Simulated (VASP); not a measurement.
# The low-index faces of La, part 2 of 5

Aim: compare the low-index faces of La at one level of theory.

VASP 6.6.1; PBEsol; plane waves and PAW (La).

So far. Step 3 (The bulk reference, job self-consistent run, k-mesh …): The run ends at a pressure of -0.06 GPa.

## 4. Relaxing the slab, 8 atoms, face La(0001)

System of this step: La(0001). The cell holds 8 atoms: 8 La. Its edges and angles: a = 3.661 Å, b = 3.661 Å, c = 35.841 Å, α = 90.0°, β = 90.0°, γ = 60.0°. It derives from La. 8 layers of hcp La, cut at this functional's lattice. Vacuum lies along c.

All atoms relax at the fixed cell.

INCAR

```
SYSTEM = La
PREC = Normal
ENCUT = 320
EDIFF = 1E-05
NELM = 120
ISMEAR = 1
SIGMA = 0.15
LREAL = .FALSE.
ALGO = Fast
GGA = PS
NBANDS = 54
LASPH = .TRUE.
LORBIT = 11
LWAVE = .FALSE.
LCHARG = .FALSE.
KPAR = 4
IBRION = 2
NSW = 40
ISIF = 2
EDIFFG = -0.03
POTIM = 0.4
MAXMIX = 40
```

POSCAR

```
La
1.0
    3.6611282867      0.0000000000      0.0000000000
    1.8305641434      3.1706301028      0.0000000000
    0.0000000000      0.0000000000     35.8409676542
La
8
Direct
    0.6666666700      0.6666666700      0.2092577400
    0.0000000000      0.0000000000      0.2923269600
    0.6666666700      0.6666666700      0.3753961800
    0.0000000000      0.0000000000      0.4584653900
    0.6666666700      0.6666666700      0.5415346100
    0.0000000000      0.0000000000      0.6246038200
    0.6666666700      0.6666666700      0.7076730400
    0.0000000000      0.0000000000      0.7907422600
```

KPOINTS

```
Automatic mesh
0
Gamma
12 12 1
0 0 0
```

The projector-augmented-wave data sets are La (PBE family, release 64).

Run with:

```
> mpirun -np 4 vasp_std
```

The log of the run:

```text
[banner, memory and clock lines left out]
running    4 mpi-ranks, on    1 nodes
 distrk:  each k-point on    1 cores,    4 groups
 distr:  one band on    1 cores,    1 groups

 POSCAR found type information on POSCAR La
 POSCAR found :  1 types and       8 ions
 [... a notice as in an earlier step ...]

 LDA part: xc-table for (Slater+PW92), standard interpolation
 POSCAR, INCAR and KPOINTS ok, starting setup
 FFT: planning ... GRIDC
 FFT: planning ... GRID_SOFT
 FFT: planning ... GRID
 WAVECAR not read
 entering main loop
       N       E                     dE             d eps       ncg     rms          rms(c)
DAV:   1     0.122120912332E+04    0.12212E+04   -0.23284E+04  2156   0.144E+03
DAV:   2     0.361628768889E+03   -0.85958E+03   -0.84137E+03  2860   0.429E+02
DAV:   3     0.214190361629E+02   -0.34021E+03   -0.33689E+03  3300   0.303E+02
DAV:   4    -0.327278596618E+02   -0.54147E+02   -0.52880E+02  3704   0.123E+02
DAV:   5    -0.420943602803E+02   -0.93665E+01   -0.90961E+01  4032   0.554E+01    0.893E+00
RMM:   6    -0.574246708238E+02   -0.15330E+02   -0.42752E+01  3073   0.680E+01    0.115E+01
RMM:   7    -0.414947632595E+02    0.15930E+02   -0.29953E+01  2796   0.314E+01    0.613E+00
RMM:   8    -0.398318349189E+02    0.16629E+01   -0.12865E+01  3250   0.165E+01    0.394E+00
RMM:   9    -0.401143613201E+02   -0.28253E+00   -0.10784E+01  3338   0.940E+00    0.206E+00
RMM:  10    -0.406402320829E+02   -0.52587E+00   -0.52105E+00  3404   0.649E+00    0.159E+00
[... 99 further cycles ...]
RMM: 111    -0.412517832024E+02   -0.47506E-03   -0.12726E-03  2954   0.110E-01    0.904E-02
RMM: 112    -0.412517413906E+02    0.41812E-04   -0.35589E-04  2144   0.784E-02    0.865E-02
RMM: 113    -0.412513426656E+02    0.39873E-03   -0.26570E-04  2464   0.935E-02    0.687E-02
RMM: 114    -0.412510497348E+02    0.29293E-03   -0.75084E-04  2984   0.114E-01    0.424E-02
RMM: 115    -0.412510652446E+02   -0.15510E-04   -0.14886E-04  1956   0.715E-02    0.365E-02
RMM: 116    -0.412510663715E+02   -0.11268E-05   -0.91014E-04  3000   0.104E-01    0.197E-02
RMM: 117    -0.412511460626E+02   -0.79691E-04   -0.48836E-04  2155   0.784E-02    0.219E-02
RMM: 118    -0.412514073110E+02   -0.26125E-03   -0.94897E-04  2885   0.980E-02    0.421E-02
RMM: 119    -0.412514893568E+02   -0.82046E-04   -0.40671E-04  2072   0.812E-02    0.485E-02
RMM: 120    -0.412515957143E+02   -0.10636E-03   -0.31818E-04  1967   0.753E-02
|                                                                             |
|           W    W    AA    RRRRR   N    N  II  N    N   GGGG   !!!           |
|           W    W   A  A   R    R  NN   N  II  NN   N  G    G  !!!           |
|           W    W  A    A  R    R  N N  N  II  N N  N  G       !!!           |
|           W WW W  AAAAAA  RRRRR   N  N N  II  N  N N  G  GGG   !            |
|           WW  WW  A    A  R   R   N   NN  II  N   NN  G    G                |
|           W    W  A    A  R    R  N    N  II  N    N   GGGG   !!!           |
|                                                                             |
|     The electronic self-consistency was not achieved in the given           |
|     number of steps (NELM). The forces and other quantities evaluated       |
|     might not be reliable so examine the results carefully. If you find     |
|     spurious results, we suggest increasing NELM, if you were close to      |
|     convergence or switching to a different ALGO or adjusting the           |
|     density mixing parameters otherwise.                                    |
|                                                                             |

   1 F= -.41251596E+02 E0= -.41253679E+02  d E =-.412516E+02
 curvature:   0.00 expect dE= 0.000E+00 dE for cont linesearch  0.000E+00
 trial: gam= 0.00000 g(F)=  0.855E-02 g(S)=  0.000E+00 ort = 0.000E+00 (trialstep = 0.100E+01)
 search vector abs. value=  0.855E-02
 bond charge predicted
       N       E                     dE             d eps       ncg     rms          rms(c)
DAV:   1    -0.412533844688E+02   -0.18951E-02   -0.77267E-01  2872   0.345E+00    0.265E-01
RMM:   2    -0.412781486798E+02   -0.24764E-01   -0.12661E-01  2980   0.212E+00    0.515E-01
RMM:   3    -0.412601061731E+02    0.18043E-01   -0.18855E-02  2883   0.791E-01    0.229E-01
RMM:   4    -0.412594553469E+02    0.65083E-03   -0.53948E-03  2983   0.278E-01    0.177E-01
RMM:   5    -0.412583597982E+02    0.10955E-02   -0.71907E-03  2977   0.295E-01    0.766E-02
RMM:   6    -0.412589537463E+02   -0.59395E-03   -0.78733E-03  3064   0.242E-01    0.475E-02
RMM:   7    -0.412588908276E+02    0.62919E-04   -0.81543E-04  2962   0.126E-01    0.390E-02
RMM:   8    -0.412592838217E+02   -0.39299E-03   -0.15161E-03  2900   0.118E-01    0.619E-02
RMM:   9    -0.412593920853E+02   -0.10826E-03   -0.52442E-04  2836   0.840E-02    0.701E-02
RMM:  10    -0.412595282191E+02   -0.13613E-03   -0.56389E-04  2622   0.782E-02    0.751E-02
RMM:  11    -0.412597527601E+02   -0.22454E-03   -0.40789E-04  2557   0.786E-02    0.827E-02
RMM:  12    -0.412591507040E+02    0.60206E-03   -0.38760E-04  2574   0.121E-01    0.521E-02
RMM:  13    -0.412593105639E+02   -0.15986E-03   -0.73769E-05  1820   0.678E-02    0.556E-02
RMM:  14    -0.412596311542E+02   -0.32059E-03   -0.27741E-04  2298   0.816E-02    0.696E-02
RMM:  15    -0.412596870967E+02   -0.55943E-04   -0.13553E-04  1861   0.676E-02    0.731E-02
RMM:  16    -0.412597420603E+02   -0.54964E-04   -0.10552E-04  1761   0.677E-02    0.759E-02
RMM:  17    -0.412598497393E+02   -0.10768E-03   -0.12290E-04  1808   0.729E-02    0.805E-02
RMM:  18    -0.412598751000E+02   -0.25361E-04   -0.72580E-05  1639   0.743E-02    0.821E-02
RMM:  19    -0.412598813885E+02   -0.62885E-05   -0.55230E-05  1564   0.738E-02
   2 F= -.41259881E+02 E0= -.41261657E+02  d E =-.828567E-02
[...]
3 F= -.41276894E+02 E0= -.41278275E+02  d E =-.252984E-01
[...]
WARNING in EDDRMM: call to ZHEGV failed, returncode =   6  3     46
[...]
4 F= -.41282057E+02 E0= -.41282398E+02  d E =-.304611E-01
[...]
5 F= -.41285162E+02 E0= -.41285867E+02  d E =-.335660E-01
[...]
6 F= -.41285279E+02 E0= -.41285880E+02  d E =-.336829E-01
 curvature:  -2.40 expect dE=-0.329E-03 dE for cont linesearch -0.472E-04
 ZBRENT: interpolating
 opt :   7.8008  next Energy=   -41.285313 (dE=-0.337E-01)
 bond charge predicted
       N       E                     dE             d eps       ncg     rms          rms(c)
DAV:   1    -0.412852239590E+02    0.50712E-04   -0.21275E-02  2884   0.584E-01    0.458E-02
RMM:   2    -0.412852541226E+02   -0.30164E-04   -0.12586E-03  2781   0.312E-01    0.198E-02
RMM:   3    -0.412852976374E+02   -0.43515E-04   -0.43562E-04  2567   0.919E-02    0.956E-03
RMM:   4    -0.412853061730E+02   -0.85356E-05   -0.63589E-05  1807   0.628E-02
   7 F= -.41285306E+02 E0= -.41285932E+02  d E =-.337105E-01
 curvature:  -1.75 expect dE=-0.171E-03 dE for cont linesearch -0.159E-04
 trial: gam=-0.02120 g(F)=  0.981E-04 g(S)=  0.000E+00 ort = 0.279E-03 (trialstep = 0.236E+01)
 search vector abs. value=  0.901E-04
 reached required accuracy - stopping structural energy minimisation
```

The job ended after 8.4 min (4 MPI ranks of Intel Xeon Platinum 8559C (Emerald Rapids), shared host; peak memory 1.3 GiB; 33 min of CPU time).

From OUTCAR (step 4):

```text
  LATTYP: Found a hexagonal cell.
 ALAT       =     3.6611282867
 C/A-ratio  =     9.7895962248

 Subroutine GETGRP returns: Found 12 space group operations
 (whereof  6 operations were pure point group operations)

The static configuration has the point symmetry C_3v.
 The point group associated with its full space group is D_3d.

 Found     19 irreducible k-points:

   k-points           NKPTS =     19   k-points in BZ     NKDIM =     19   number of bands    NBANDS=     54

   dimension x,y,z NGX =    16 NGY =   16 NGZ =  160
   dimension x,y,z NGXF=    32 NGYF=   32 NGZF=  320

   ENCUT  =  320.0 eV  23.52 Ry    4.85 a.u.   5.34  5.34 52.28*2*pi/ulx,y,z

   NELECT =      88.0000    total number of electrons

 E-fermi :   4.5532

 k-point     1 :       0.0000    0.0000    0.0000
  band No.  band energies     occupation
    ...
     36       2.4880      2.00000
     37       2.7221      2.00000
     38       2.7628      2.00000
     39       2.8411      2.00000
     40       2.8541      2.00000
     41       4.7785     -0.05513
     42       4.8011     -0.04134
     43       5.2644     -0.00000
     44       5.4426     -0.00000
     45       5.5567     -0.00000
    ...

 k-point     2 :       0.0833   -0.0000    0.0000
  band No.  band energies     occupation
    ...
     36       2.6812      2.00000
     37       2.9196      2.00000
     38       2.9553      2.00000
     39       3.0401      2.00000
     40       3.0573      2.00000
     41       4.6900     -0.02667
     42       4.7559     -0.06680
     43       5.1257     -0.00000
     44       5.1853     -0.00000
     45       5.2686     -0.00000
    ...

  Total       -1.1973327     -1.1973327     -0.0376739     -0.0000000      0.0000000     -0.0000000
  in kB       -4.6108946     -4.6108946     -0.1450812     -0.0000000      0.0000000     -0.0000000
  external PRESSURE =      -3.1222901 kB  Pullay stress =       0.0000000 kB

  energy-cutoff  :      320.00
  volume of cell :      416.04
      direct lattice vectors                 reciprocal lattice vectors
     3.661128287  0.000000000  0.000000000     0.273139842 -0.157697361  0.000000000
     1.830564143  3.170630103  0.000000000     0.000000000  0.315394722  0.000000000
     0.000000000  0.000000000 35.840967654     0.000000000  0.000000000  0.027901032

 POSITION                                       TOTAL-FORCE (eV/Angst)
 -----------------------------------------------------------------------------------
      3.66113      2.11375      7.55246        -0.000000     -0.000000      0.016894
      0.00000      0.00000     10.40078        -0.000000      0.000000     -0.015066
      3.66113      2.11375     13.48709        -0.000000     -0.000000     -0.027379
      0.00000      0.00000     16.41247        -0.000000     -0.000000      0.003025
      3.66113      2.11375     19.42850         0.000000      0.000000     -0.003025
      0.00000      0.00000     22.35387         0.000000      0.000000      0.027379
      3.66113      2.11375     25.44019         0.000000      0.000000      0.015066
      0.00000      0.00000     28.28851         0.000000      0.000000     -0.016894
 -----------------------------------------------------------------------------------
    total drift:                               -0.000099     -0.000057      0.000078

  FREE ENERGIE OF THE ION-ELECTRON SYSTEM (eV)
  ---------------------------------------------------
  free  energy   TOTEN  =       -41.2853061730 eV

  energy  without entropy=      -41.2871824997  energy(sigma->0) =      -41.28593162

 total charge
# of ion       s       p       d       f       tot
--------------------------------------------------
    1        2.098   5.524   0.920   0.094   8.637
    2        2.103   5.526   0.944   0.093   8.666
    3        2.100   5.526   0.938   0.090   8.654
    4        2.102   5.524   0.942   0.094   8.662
    5        2.102   5.524   0.942   0.094   8.662
    6        2.100   5.526   0.938   0.090   8.654
    7        2.103   5.526   0.944   0.093   8.666
    8        2.098   5.524   0.920   0.094   8.637
--------------------------------------------------
tot         16.808  44.200   7.489   0.741  69.238

[... 1 part as in an earlier step ...]

[... 7 further parts left out ...]
```

CONTCAR:

```
La
   1.00000000000000
     3.6611282866999999    0.0000000000000000    0.0000000000000000
     1.8305641434000000    3.1706301028000001    0.0000000000000000
     0.0000000000000000    0.0000000000000000   35.8409676542000000
  La
     8
Direct
     0.6666666699999979    0.6666666699999979    0.2107213679095256
     0.0000000000000000    0.0000000000000000    0.2901924213273509
     0.6666666699999979    0.6666666699999979    0.3763038369852307
     0.0000000000000000    0.0000000000000000    0.4579247563476727
     0.6666666699999979    0.6666666699999979    0.5420752436523273
     0.0000000000000000    0.0000000000000000    0.6236961630147693
     0.6666666699999979    0.6666666699999979    0.7098075786726491
     0.0000000000000000    0.0000000000000000    0.7892786320904744
```

The run keeps the 12 symmetry operations of its start, so it cannot find a distortion of lower symmetry.

Step by step:

| step | energy less that of the first step (eV) | largest force (eV/Å) |
| --- | --- | --- |
| 1 | 0.0000 | 0.2541 |
| 2 | -0.0083 | 0.2376 |
| 3 | -0.0253 | 0.1378 |
| 4 | -0.0305 | 0.1001 |
| 5 | -0.0336 | 0.0394 |
| 6 | -0.0337 | 0.0398 |
| 7 | -0.0337 | 0.0274 |

The atoms that moved most (Å):

| atom | dx | dy | dz | length |
| --- | --- | --- | --- | --- |
| La7 | 0.000 | 0.000 | 0.077 | 0.077 |
| La2 | 0.000 | 0.000 | -0.077 | 0.077 |
| La8 | 0.000 | 0.000 | -0.052 | 0.052 |
| La1 | 0.000 | 0.000 | 0.052 | 0.052 |
| La3 | 0.000 | 0.000 | 0.033 | 0.033 |
| La6 | 0.000 | 0.000 | -0.033 | 0.033 |
| La4 | 0.000 | 0.000 | -0.019 | 0.019 |
| La5 | 0.000 | 0.000 | 0.019 | 0.019 |

Final coordinates:

```
La
1.0
     3.66113    0.00000    0.00000
     1.83056    3.17063    0.00000
     0.00000    0.00000   35.84097
La
8
Direct
  0.66667 0.66667 0.21072
  0.00000 0.00000 0.29019
  0.66667 0.66667 0.37630
  0.00000 0.00000 0.45792
  0.66667 0.66667 0.54208
  0.00000 0.00000 0.62370
  0.66667 0.66667 0.70981
  0.00000 0.00000 0.78928
```

This step gave:

| Property | Result |
| --- | --- |
| electronic cycles | 209 |
| electrons | 88 |
| free energy (TOTEN) | -41.29 eV |
| energy at zero smearing | -41.29 eV |
| Fermi energy | 4.553 eV |

The run ended after 7 ionic steps, 0.034 eV below its first step, once the forces on the free atoms met EDIFFG = -0.03.

(Part 2 of 5 ends here.)

[Lines on the potential files, build, host, timing and source positions are cut from VASP's logs without a mark.]

[Logs are printed without paths, hosts, clocks, repeated set-up lines and the standing remarks that a program may print on its own settings, such as how far it seeks lower states.]

[Hosts, paths, dates, database ids (printed as entryN), source tags and the programs' standing remarks are cut or masked in the printed files.]

[Runs that stopped without an error message from VASP are left out.]

[In band tables of VASP the shares of atoms and orbitals are scaled to a sum of 1 inside the atoms' spheres.]
